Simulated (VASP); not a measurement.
Computed with LDA (Ceperley-Alder, Perdew-Zunger), VASP's LDA PAW potentials (set 64) (plane waves; VASP).

The input files of a VASP run:

**KPOINTS**
```
kpoints
0
G
11 11 11
0 0 0
```

POSCAR:
```
Mg2Ge
1
    0.0000000000     3.1327209259     3.1327209259
    3.1327209259     0.0000000000     3.1327209259
    3.1327209259     3.1327209259     0.0000000000
Mg Ge
2 1
Direct
  0.7500000000   0.7500000000   0.7500000000
  0.2500000000   0.2500000000   0.2500000000
  0.0000000000   0.0000000000   0.0000000000
```

**INCAR**
```
ALGO = Normal   # blocked Davidson
ISMEAR = 0   # Gaussian
LWAVE = F
LEPSILON = T
LCHARG = F
SYSTEM = Mg2Ge
NELM = 100
LREAL = F   # projection in real space or not
LASPH = T   # aspherical one-centre terms
NSW = 1   # most ionic steps
PREC = Accurate
IBRION = 8   # DFPT with symmetry
LMAXMIX = 4   # l cut-off of mixed one-centre charges
EDIFF = 1E-8   # SCF stop (eV)
ENCUT = 400
SIGMA = 0.01   # width (eV)
```

POTCAR, in this order: Mg Ge_d (LDA.64 set). Program: vasp_std.

Output of the run:

**OUTCAR**
```


 HEAD OF MICROSCOPIC STATIC DIELECTRIC TENSOR (INDEPENDENT PARTICLE, excluding Hartree and local field effects)
 ------------------------------------------------------
          17.547067    -0.000000     0.000000
          -0.000000    17.547067    -0.000000
           0.000000    -0.000000    17.547067
 ------------------------------------------------------

 MACROSCOPIC STATIC DIELECTRIC TENSOR (including local field effects in DFT)
 ------------------------------------------------------
          16.122406     0.000000    -0.000000
           0.000000    16.122406    -0.000000
           0.000000     0.000000    16.122406
 ------------------------------------------------------

 PIEZOELECTRIC TENSOR (including local field effects)  for field in x, y, z        (e  Angst)
          XX          YY          ZZ          XY          YZ          ZX
  --------------------------------------------------------------------------------
  x     0.00000     0.00000     0.00000     0.00000     0.00000     0.00000
  y     0.00000     0.00000     0.00000     0.00000     0.00000     0.00000
  z     0.00000     0.00000     0.00000     0.00000     0.00000     0.00000

 PIEZOELECTRIC TENSOR (including local field effects)  for field in x, y, z        (C/m^2)
          XX          YY          ZZ          XY          YZ          ZX
  --------------------------------------------------------------------------------
  x     0.00000     0.00000     0.00000     0.00000     0.00000     0.00000
  y     0.00000     0.00000     0.00000     0.00000     0.00000     0.00000
  z     0.00000     0.00000     0.00000     0.00000     0.00000     0.00000

 BORN EFFECTIVE CHARGES (including local field effects) (in |e|, cummulative output)
 ---------------------------------------------------------------------------------
 ion    1
    1     1.77695     0.00000     0.00000
    2     0.00000     1.77695     0.00000
    3     0.00000     0.00000     1.77695
 ion    2
    1     1.77695     0.00000     0.00000
    2    -0.00000     1.77695     0.00000
    3     0.00000     0.00000     1.77695
 ion    3
    1    -3.55391    -0.00000    -0.00000
    2     0.00000    -3.55391    -0.00000
    3    -0.00000     0.00000    -3.55391

   1 f  =    7.926729 THz    49.805109 2PiTHz  264.407227 cm-1    32.782303 meV

   2 f  =    7.926729 THz    49.805109 2PiTHz  264.407227 cm-1    32.782303 meV

   3 f  =    7.926729 THz    49.805109 2PiTHz  264.407227 cm-1    32.782303 meV

   4 f  =    6.791282 THz    42.670885 2PiTHz  226.532792 cm-1    28.086474 meV

   5 f  =    6.791282 THz    42.670885 2PiTHz  226.532792 cm-1    28.086474 meV

   6 f  =    6.791282 THz    42.670885 2PiTHz  226.532792 cm-1    28.086474 meV

   7 f/i=    0.017539 THz     0.110198 2PiTHz    0.585023 cm-1     0.072534 meV

   8 f/i=    0.017539 THz     0.110198 2PiTHz    0.585023 cm-1     0.072534 meV

   9 f/i=    0.017539 THz     0.110198 2PiTHz    0.585023 cm-1     0.072534 meV

 MACROSCOPIC STATIC DIELECTRIC TENSOR IONIC CONTRIBUTION
 ------------------------------------------------------
           6.745529    -0.000000     0.000000
          -0.000000     6.745529    -0.000000
           0.000000    -0.000000     6.745529
 ------------------------------------------------------

 ELASTIC MODULI CONTR FROM IONIC RELAXATION (kBar)
 Direction    XX          YY          ZZ          XY          YZ          ZX
 --------------------------------------------------------------------------------
 XX          -0.0000      0.0000     -0.0000     -0.0000     -0.0000     -0.0000
 YY           0.0000     -0.0000      0.0000      0.0000      0.0000      0.0000
 ZZ          -0.0000      0.0000     -0.0000     -0.0000     -0.0000     -0.0000
 XY          -0.0000      0.0000     -0.0000    -20.1154     -0.0000     -0.0000
 YZ          -0.0000      0.0000     -0.0000     -0.0000    -20.1154     -0.0000
 ZX          -0.0000      0.0000     -0.0000     -0.0000     -0.0000    -20.1154
 --------------------------------------------------------------------------------

 PIEZOELECTRIC TENSOR IONIC CONTR  for field in x, y, z        (C/m^2)
          XX          YY          ZZ          XY          YZ          ZX
  --------------------------------------------------------------------------------
  x     0.00000     0.00000    -0.00000    -0.00000     0.00000    -0.00000
  y    -0.00000    -0.00000     0.00000     0.00000    -0.00000     0.00000
  z    -0.00000     0.00000    -0.00000     0.00000     0.00000    -0.00000
```
(Selected blocks of OUTCAR.)

File OUTCAR:
```
 val. band max:        3.6719463741   @ k =   0.0000   0.0000   0.0000

 cond. band min:       3.8207908975   @ k =   0.4545   0.4545   0.0000


 Fermi energy:         3.7687526325

 k-point     1 :       0.0000    0.0000    0.0000
  band No.  band energies     occupation
      1     -20.1145      2.00000
      2     -20.1145      2.00000
      3     -20.1145      2.00000
      4     -20.0932      2.00000
      5     -20.0932      2.00000
      6      -6.3430      2.00000
      7       3.6719      2.00000
      8       3.6719      2.00000
      9       3.6719      2.00000
     10       4.9144      0.00000
     11       6.5950      0.00000
     12       6.5950      0.00000
     13       6.5950      0.00000

 k-point     2 :       0.0909    0.0000    0.0000
  band No.  band energies     occupation
      1     -20.1144      2.00000
      2     -20.1143      2.00000
      3     -20.1143      2.00000
      4     -20.0931      2.00000
      5     -20.0931      2.00000
      6      -6.2702      2.00000
      7       2.7916      2.00000
      8       3.5805      2.00000
      9       3.5805      2.00000
     10       5.4133      0.00000
     11       6.7619      0.00000
     12       6.7619      0.00000
     13       6.8251      0.00000

 k-point     3 :       0.1818    0.0000    0.0000
  band No.  band energies     occupation
      1     -20.1143      2.00000
      2     -20.1140      2.00000
      3     -20.1140      2.00000
      4     -20.0930      2.00000
      5     -20.0930      2.00000
      6      -6.0585      2.00000
      7       1.5046      2.00000
      8       3.3761      2.00000
      9       3.3761      2.00000
     10       5.4151      0.00000
     11       7.0444      0.00000
     12       7.0444      0.00000
     13       7.8128      0.00000

 k-point     4 :       0.2727    0.0000    0.0000
  band No.  band energies     occupation
      1     -20.1141      2.00000
      2     -20.1136      2.00000
      3     -20.1136      2.00000
...
```

The dielectric response may not be converged in the k-mesh; for small gaps it tends to come out too large.

The structure comes from a computed database's Mg2Ge entry (Fm-3m); how it stands against other phases isn't given here. It was relaxed first.
